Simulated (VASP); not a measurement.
Data:

```
CELL_PARAMETERS angstrom
      0.00000     3.15726     3.31443
      3.20580     0.00000     3.31443
      3.20580     3.15726     0.00000
ATOMIC_POSITIONS crystal
  Sn 0.00000 0.00000 0.00000
  Sn 0.24505 0.25495 0.25495
```

Computed with PBE GGA, VASP's PBE PAW potentials (set 64) (plane waves; VASP 6.6.1). Run with 400 eV cut-off, 10×10×10 Γ-centred mesh, Gaussian smearing of 0.050 eV, potentials Sn_d.

Gaps are read on the run's mesh, which can miss a band edge. Unless said otherwise, spin-orbit coupling is left out, though it shifts the bands of the heavy elements here.

Problem. Estimate the energy per atom (σ→0), pressure, largest force, band gap (on the k-mesh) with the smallest direct gap where there is one.

Solution. 
```json
{
  "band gap (on the k-mesh)": "none (metal, semimetal or under 0.01 eV)",
  "energy per atom (σ→0)": "-366.6 kJ/mol of atoms",
  "pressure": "4.14 GPa",
  "largest_force": "0.261 eV/Å"
}
```

Only differences to runs with the same potentials and settings are physical.

The compound is Sn in the diamond structure, grey tin, stable below 13 °C. The cell here is strained away from cubic and was not relaxed at this level, and atoms are displaced from their ideal sites, so the pressure, force and bands are those of a distorted crystal. The run is one of a series of settings (KPOINTS 10×10×10 Γ-centred mesh against the base run), some of them coarse on purpose.
